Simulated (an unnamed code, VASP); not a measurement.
# Ga2SnSeS4 (1T-SnSSe under alpha-Ga2S3 ferroelectric layer, AA') in two plane-wave programs, part 2 of 2

One calculation is typed for both programs; each brings its own data sets. How far apart do they land? Of the first pair: The structure shown is the start of the unnamed-code relaxation below; VASP solves that cell, so the two are compared at the walk's first step.

VASP 6.6.1 and the unnamed code.

So far: Starting point; the unnamed code: relaxation, PBE with D3(BJ).

**3. VASP: single point, PBE with D3(BJ), start cell, pair 1**

Level of this step: PBE with D3(BJ); plane waves and PAW (Se, Sn_d, S, Ga_d) (VASP).

The same cell, functional, mesh and smearing now go to VASP, with its own data sets.

Lines of VASP's logs that name or quote its potential files are left out.

Contents of INCAR:

```
SYSTEM = Ga2SnSeS4
PREC = Accurate
ENCUT = 400
EDIFF = 1E-06
NELM = 120
ISMEAR = -1
SIGMA = 0.05
LREAL = .FALSE.
ALGO = Normal
GGA = PE
IVDW = 12
NBANDS = 43
LORBIT = 11
LWAVE = .FALSE.
LCHARG = .FALSE.
ISIF = 2
LDIPOL = .TRUE.
IDIPOL = 3
DIPOL = 0.5 0.5 0.498
LVHAR = .TRUE.
LASPH = .TRUE.
GGA_COMPAT = .FALSE.
EFERMI = MIDGAP
NELMDL = -8
KPAR = 2
```

Contents of POSCAR:

```
Ga2SnSeS4
1.0
    3.7175000000      0.0000000000      0.0000000000
   -1.8587500000      3.2194490000      0.0000000000
    0.0000000000      0.0000000000     53.5521570000
Se Sn S Ga
1 1 4 2
Direct
    0.6666667184      0.3333334369      0.3949420749
    0.0000000000      0.0000000000      0.4164807778
    0.3333334369      0.6666668737      0.4331827568
    0.3333334369      0.6666668737      0.4892029092
    0.0000000000      0.0000000000      0.5526458253
    0.3333334369      0.6666668737      0.6050579251
    0.0000000000      0.0000000000      0.5102572432
    0.6666667184      0.3333334369      0.5817161949
```

Contents of KPOINTS:

```
Automatic mesh
0
Gamma
12 12 1
0 0 0
```

The projector-augmented-wave data sets are Se, Sn_d, S and Ga_d (PBE family, release 64).

Launch:

```
$ mpirun -np 2 vasp_std
```

Numbers of over 12 decimals in the logs are rounded to 6 here.

What it wrote:

```text
[banner, memory and clock lines left out]
running    2 mpi-ranks, on    1 nodes
 distrk:  each k-point on    1 cores,    2 groups
 distr:  one band on    1 cores,    1 groups

 POSCAR found type information on POSCAR SeSnS Ga
 POSCAR found :  4 types and       8 ions
 LDA part: xc-table for (Slater+PW92), standard interpolation
|                                                                             |
|           W    W    AA    RRRRR   N    N  II  N    N   GGGG   !!!           |
|           W    W   A  A   R    R  NN   N  II  NN   N  G    G  !!!           |
|           W    W  A    A  R    R  N N  N  II  N N  N  G       !!!           |
|           W WW W  AAAAAA  RRRRR   N  N N  II  N  N N  G  GGG   !            |
|           WW  WW  A    A  R   R   N   NN  II  N   NN  G    G                |
|           W    W  A    A  R    R  N    N  II  N    N   GGGG   !!!           |
|                                                                             |
|     One of the lattice vectors is very long (>50 A), but AMIN is rather     |
|     large. This can spoil convergence since charge sloshing might occur     |
|     along the long lattice vector. If problems with convergence are         |
|     observed, try to decrease AMIN to a smaller value (e.g. 0.01).          |
|     Note: This warning only applies if the self-consistency cycle is        |
|     used.                                                                   |
|                                                                             |

 POSCAR, INCAR and KPOINTS ok, starting setup
 FFT: planning ... GRIDC
 FFT: planning ... GRID_SOFT
 FFT: planning ... GRID
 WAVECAR not read
 entering main loop
       N       E                     dE             d eps       ncg     rms          rms(c)
DAV:   1     0.537987350011E+03    0.53799E+03   -0.26307E+04  1970   0.116E+03
DAV:   2     0.466002984817E+02   -0.49139E+03   -0.48226E+03  2237   0.289E+02
DAV:   3    -0.272955352718E+02   -0.73896E+02   -0.73271E+02  2029   0.125E+02
DAV:   4    -0.314067560073E+02   -0.41112E+01   -0.40974E+01  2441   0.338E+01
DAV:   5    -0.314692837348E+02   -0.62528E-01   -0.62440E-01  2268   0.408E+00
DAV:   6    -0.314716122938E+02   -0.23286E-02   -0.23279E-02  2529   0.727E-01
DAV:   7    -0.314716606498E+02   -0.48356E-04   -0.48338E-04  2292   0.107E-01
DAV:   8    -0.314716628565E+02   -0.22067E-05   -0.22062E-05  2497   0.205E-02    0.156E+01
DAV:   9    -0.299391860881E+02    0.15325E+01   -0.26754E+00  2492   0.262E+01    0.107E+01
DAV:  10    -0.298965479786E+02    0.42638E-01   -0.25048E+00  2252   0.843E+00    0.217E+00
DAV:  11    -0.298366231432E+02    0.59925E-01   -0.38025E-01  2089   0.531E+00    0.135E+00
DAV:  12    -0.298322758848E+02    0.43473E-02   -0.62950E-02  2156   0.115E+00    0.536E-01
DAV:  13    -0.298325190753E+02   -0.24319E-03   -0.80701E-03  2017   0.699E-01    0.280E-01
DAV:  14    -0.298326632065E+02   -0.14413E-03   -0.13324E-03  1980   0.190E-01    0.128E-01
[...]
DAV:  21    -0.298331565073E+02   -0.24519E-04   -0.64296E-07  1364   0.397E-03    0.784E-03
DAV:  22    -0.298332237714E+02   -0.67264E-04   -0.16407E-06  1371   0.489E-03    0.275E-03
DAV:  23    -0.298332575390E+02   -0.33768E-04   -0.20957E-06  1425   0.400E-03    0.214E-03
DAV:  24    -0.298332683558E+02   -0.10817E-04   -0.13612E-07  1305   0.158E-03    0.719E-04
DAV:  25    -0.298332771387E+02   -0.87829E-05   -0.10824E-07  1241   0.131E-03    0.956E-04
DAV:  26    -0.298332809503E+02   -0.38116E-05   -0.30017E-08  1137   0.880E-04    0.631E-04
DAV:  27    -0.298332850374E+02   -0.40871E-05   -0.57875E-08  1190   0.859E-04    0.445E-04
DAV:  28    -0.298332858702E+02   -0.83276E-06   -0.12049E-08  1057   0.578E-04
   1 F= -.32046732E+02 E0= -.32046731E+02  d E =-.241991E-05
```

Hardware: 2 MPI ranks of Intel Xeon 6975P-C (Granite Rapids), shared host.

OUTCAR, selected parts (step 3):

```text
ion  position               nearest neighbor table
   1  0.667  0.333  0.395-   2 2.44   2 2.44   2 2.44
   2  0.000  0.000  0.416-   3 2.33   3 2.33   3 2.33   1 2.44   1 2.44   1 2.44
   3  0.333  0.667  0.433-   2 2.33   2 2.33   2 2.33
   4  0.333  0.667  0.489-   7 2.42   7 2.42   7 2.42
   5  0.000  0.000  0.553-   7 2.27   8 2.65   8 2.65   8 2.65
   6  0.333  0.667  0.605-   8 2.48   8 2.48   8 2.48
   7  0.000  0.000  0.510-   5 2.27   4 2.42   4 2.42   4 2.42
   8  0.667  0.333  0.582-   6 2.48   6 2.48   6 2.48   5 2.65   5 2.65   5 2.65

  LATTYP: Found a hexagonal cell.
 ALAT       =     3.7175000000
 C/A-ratio  =    14.4054221923

 Subroutine GETGRP returns: Found  6 space group operations
 (whereof  6 operations were pure point group operations)

The static configuration has the point symmetry C_3v.

 Found     19 irreducible k-points:

   k-points           NKPTS =     19   k-points in BZ     NKDIM =     19   number of bands    NBANDS=     43

   dimension x,y,z NGX =    24 NGY =   24 NGZ =  350
   dimension x,y,z NGXF=    48 NGYF=   48 NGZF=  700

   ENCUT  =  400.0 eV  29.40 Ry    5.42 a.u.   6.06  6.06 87.33*2*pi/ulx,y,z

   NELECT =      70.0000    total number of electrons

 k-points in reciprocal lattice and weights: Automatic mesh
   0.00000000  0.00000000  0.00000000       0.007
   0.08333333 -0.00000000  0.00000000       0.042
   0.16666667  0.00000000  0.00000000       0.042
   0.25000000  0.00000000  0.00000000       0.042
   0.33333333  0.00000000  0.00000000       0.042
   0.41666667  0.00000000  0.00000000       0.042
   0.50000000  0.00000000  0.00000000       0.021
   0.08333333  0.08333333  0.00000000       0.042
   0.16666667  0.08333333  0.00000000       0.083
[...]
0.33333333  0.25000000  0.00000000       0.083
   0.33333333  0.33333333  0.00000000       0.014

 dipolmoment           0.000000      0.000000      0.096484 electrons x Angstroem

 average (electrostatic) potential at core
       1 -61.2881       2-110.8286       3 -94.9187       4 -94.9613       5 -93.9677
       6 -93.4751       7 -73.8147       8 -72.8903

 E-fermi :  -2.7046

 k-point     1 :       0.0000    0.0000    0.0000
  band No.  band energies     occupation
    ...
     31      -4.1333      2.00000
     32      -3.6410      2.00000
     33      -3.6410      2.00000
     34      -3.3372      1.99999
     35      -3.3372      1.99999
     36      -2.2645      0.00030
     37      -1.8810      0.00000
     38      -0.7919      0.00000
     39      -0.5784      0.00000
     40       0.6113      0.00000
    ...

 k-point     2 :       0.0833   -0.0000    0.0000
  band No.  band energies     occupation
    ...
     31      -4.0665      2.00000
     32      -3.9516      2.00000
     33      -3.8206      2.00000
     34      -3.5962      2.00000
     35      -3.2840      1.99998
     36      -1.7990      0.00000
     37      -1.5586      0.00000
     38      -0.5158      0.00000
     39      -0.3774      0.00000
     40       0.5180      0.00000
    ...

 k-point     3 :       0.1667    0.0000    0.0000
  band No.  band energies     occupation
    ...
     31      -4.5484      2.00000
     32      -4.1560      2.00000
     33      -4.0180      2.00000
     34      -3.7744      2.00000
     35      -3.2770      1.99998
     36      -1.2615      0.00000
     37      -1.1215      0.00000
     38      -0.3142      0.00000
     39      -0.1599      0.00000
     40       0.8782      0.00000
    ...

 Edisp (eV)   -2.21345

  Total      12.61296    12.61295     9.55244    -0.00000     0.00000     0.00000
  in kB      31.52957    31.52956    23.87895    -0.00000     0.00000     0.00000
  external pressure =       28.98 kB  Pullay stress =        0.00 kB

  energy-cutoff  :      400.00
  volume of cell :      640.93
      direct lattice vectors                 reciprocal lattice vectors
     3.717500000  0.000000000  0.000000000     0.268997983  0.155306079  0.000000000
    -1.858750000  3.219449000  0.000000000     0.000000000  0.310612158  0.000000000
     0.000000000  0.000000000 53.552157000     0.000000000  0.000000000  0.018673384

 POSITION                                       TOTAL-FORCE (eV/Angst)
 -----------------------------------------------------------------------------------
      1.85875      1.07315     21.15000        -0.000000      0.000000     -5.966230
      0.00000      0.00000     22.30344        -0.000000      0.000000      0.067757
      0.00000      2.14630     23.19787         0.000000     -0.000000      5.152202
      0.00000      2.14630     26.19787         0.000000      0.000000      1.443341
      0.00000      0.00000     29.59538        -0.000000      0.000000     -0.159448
      0.00000      2.14630     32.40216         0.000000      0.000000     -1.178842
      0.00000      0.00000     27.32538        -0.000000      0.000000      0.004664
      1.85875      1.07315     31.15216        -0.000000      0.000000      0.636555
 -----------------------------------------------------------------------------------
    total drift:                               -0.000001     -0.001115     -0.001364

  FREE ENERGIE OF THE ION-ELECTRON SYSTEM (eV)
  ---------------------------------------------------
  free  energy   TOTEN  =       -32.0467320247 eV

  energy  without entropy=      -32.0467296048  energy(sigma->0) =      -32.04673081

 vacuum level on the upper side and lower side of the slab         3.602         2.144

 total charge
# of ion       s       p       d       tot
------------------------------------------
    1        1.479   2.542   0.058   4.079
    2        1.038   1.397  10.341  12.777
    3        1.362   2.534   0.000   3.896
    4        1.361   2.325   0.000   3.686
    5        1.349   2.351   0.000   3.700
    6        1.360   2.295   0.000   3.656
    7        0.836   0.675  10.026  11.538
    8        0.784   0.577  10.028  11.388
--------------------------------------------------
tot          9.569  14.698  30.454  54.721

[... 3 further parts left out ...]
```

**4. Comparison**

Known differences besides the potentials themselves: the unnamed code cuts the interaction across the vacuum, VASP repeats the sheet with a dipole correction (LDIPOL); the data sets hold 80 valence electrons in the unnamed code (on its default PAW (the set named soft_2) files) and 70 in VASP; the cutoff is 420 eV in the unnamed code and 400 eV in VASP. Total energies have different zeros and are not compared.

Forces (eV/Å; atoms numbered as in POSCAR):

| atom | unnamed code x, y, z | VASP x, y, z |
| --- | --- | --- |
| Se1 | 0.000, 0.000, -5.947 | 0.000, 0.000, -5.966 |
| Sn2 | 0.000, 0.000, 0.039 | 0.000, 0.000, 0.068 |
| S3 | 0.000, 0.000, 5.163 | 0.000, 0.000, 5.152 |
| S4 | 0.000, 0.000, 1.449 | 0.000, 0.000, 1.443 |
| S5 | 0.000, 0.000, -0.139 | 0.000, 0.000, -0.159 |
| S6 | 0.000, 0.000, -1.180 | 0.000, 0.000, -1.179 |
| Ga7 | 0.000, 0.000, -0.011 | 0.000, 0.000, 0.005 |
| Ga8 | 0.000, 0.000, 0.625 | 0.000, 0.000, 0.637 |

The forces differ by 9.5 meV/Å r.m.s., which is 0.6 % of the r.m.s. force of 1.659 eV/Å (both taken over all components). Where the cell holds vacuum, a pressure given here is an average over it and none of the material.

**5. The unnamed code: relaxation, PBE with D3(BJ)**

This run makes the geometry at which the two programs are then compared.

The structure compared here is the end of the unnamed-code relaxation.

This is the run of step 2 again, met here at its other cell.

**6. VASP: single point, PBE with D3(BJ), relaxed cell, pair 2**

The same cell, functional, mesh and smearing now go to VASP, with its own data sets.

Edit INCAR of step 3 so:

```diff
@@ -18,3 +18,3 @@
 IDIPOL = 3
-DIPOL = 0.5 0.5 0.498
+DIPOL = 0.5 0.5 0.499
 LVHAR = .TRUE.
```

Contents of POSCAR:

```
Ga2SnSeS4
1.0
    3.6581625850      0.0000000000      0.0000000000
   -1.8290812925      3.1680617298      0.0000000000
    0.0000000000      0.0000000000     53.5521565075
Se Sn S Ga
1 1 4 2
Direct
    0.6666666667      0.3333333333      0.3725278789
    0.0000000000      0.0000000000      0.4033291940
    0.3333333333      0.6666666667      0.4311812910
    0.3333333333      0.6666666667      0.4995846907
    0.0000000000      0.0000000000      0.5600306166
    0.3333333333      0.6666666667      0.6095248573
    0.0000000000      0.0000000000      0.5188400651
    0.6666666667      0.3333333333      0.5884671159
```

KPOINTS is that of step 3.

Launch:

```
$ mpirun -np 2 vasp_std
```

What it wrote:

```text
[banner, memory and clock lines left out]
running    2 mpi-ranks, on    1 nodes
[...]
LDA part: xc-table for (Slater+PW92), standard interpolation
 [... a notice as in an earlier step ...]

 POSCAR, INCAR and KPOINTS ok, starting setup
[...]
entering main loop
       N       E                     dE             d eps       ncg     rms          rms(c)
DAV:   1     0.535117004142E+03    0.53512E+03   -0.26347E+04  1970   0.117E+03
DAV:   2     0.433515609875E+02   -0.49177E+03   -0.48243E+03  2211   0.292E+02
DAV:   3    -0.305060263154E+02   -0.73858E+02   -0.73233E+02  1953   0.125E+02
DAV:   4    -0.348038935505E+02   -0.42979E+01   -0.42808E+01  2491   0.346E+01
[...]
DAV:  27    -0.335387918266E+02   -0.42393E-05   -0.45340E-08  1232   0.875E-04    0.293E-04
DAV:  28    -0.335387932093E+02   -0.13827E-05   -0.17416E-08  1157   0.653E-04    0.136E-04
DAV:  29    -0.335387939014E+02   -0.69210E-06   -0.12838E-08  1192   0.461E-04
   1 F= -.35638795E+02 E0= -.35638072E+02  d E =-.144656E-02
```

Hardware: 2 MPI ranks of Intel Xeon 6975P-C (Granite Rapids), shared host.

OUTCAR, selected parts (step 6):

```text
 Edisp (eV)   -2.10000

  Total      -0.13257    -0.13257    -0.12895     0.00000     0.00000     0.00000
  in kB      -0.34224    -0.34224    -0.33290     0.00000     0.00000     0.00000
  external pressure =       -0.34 kB  Pullay stress =        0.00 kB

 POSITION                                       TOTAL-FORCE (eV/Angst)
 -----------------------------------------------------------------------------------
      1.82908      1.05602     19.94967        -0.000000      0.000000     -0.014245
      0.00000      0.00000     21.59915         0.000000     -0.000000      0.012261
     -0.00000      2.11204     23.09069         0.000000     -0.000000      0.001740
     -0.00000      2.11204     26.75384         0.000000     -0.000000     -0.009823
      0.00000      0.00000     29.99085         0.000000     -0.000000     -0.036853
     -0.00000      2.11204     32.64137         0.000000     -0.000000      0.004429
      0.00000      0.00000     27.78500        -0.000000      0.000000      0.030085
      1.82908      1.05602     31.51368        -0.000000     -0.000000      0.012406
 -----------------------------------------------------------------------------------
    total drift:                               -0.000000      0.000001      0.000070

  FREE ENERGIE OF THE ION-ELECTRON SYSTEM (eV)
  ---------------------------------------------------
  free  energy   TOTEN  =       -35.6387954511 eV

  energy  without entropy=      -35.6373488934  energy(sigma->0) =      -35.63807217

[... 1 part as in an earlier step ...]

[... 2 further parts left out ...]
[key lines of the parts left out:]
E-fermi :  -2.9508
```

**7. Side by side**

What differs besides the data sets and the points named for the pairs above, as far as they apply: the data sets hold 80 valence electrons in the unnamed code (on its default PAW (the set named soft_2) files) and 70 in VASP. Total energies have different zeros and are not compared.

Compared:

| quantity | unnamed code | VASP | difference |
| --- | --- | --- | --- |
| gap on the k mesh (eV) | 0.335 | 0.332 | +0.003 |

The largest component of a force difference here is 34 meV/Å. A gap on the mesh is an upper bound, since the band edges may lie between its points. Where the cell holds vacuum, a pressure given here is an average over it and none of the material.

**8. Summary of results**

```json
{
 "r.m.s. force difference (single point, PBE with D3(BJ), start cell, pair 1)": "0.58 % of the r.m.s. force",
 "difference in gap on the k mesh (single point, PBE with D3(BJ), relaxed cell, pair 2)": "0.0026 eV",
 "r.m.s. force difference (single point, PBE with D3(BJ), relaxed cell, pair 2)": "10 meV/Å"
}
```

What this shows: The r.m.s. force difference is 10 meV/Å (single point, PBE with D3(BJ), relaxed cell, pair 2), within the 12 meV/Å picked in this series as the mark of a large difference. The data sets hold unlike numbers of valence electrons (80 in the unnamed code and 70 in VASP), so part of the differences may come from the potentials. Such differences can come from data sets, numerical settings and the points named under the comparisons, not from the functional's error against experiment.

[Lines on the potential files, build, host, timing and source positions are cut from VASP's logs without a mark.]

[Logs are printed without paths, hosts, clocks, repeated set-up lines and the standing remarks that a program may print on its own settings, such as how far it seeks lower states.]

[Hosts, paths, dates, database ids (printed as entryN), source tags and the programs' standing remarks are cut or masked in the printed files.]

[VASP runs that did not converge can be left out without a line of their own.]
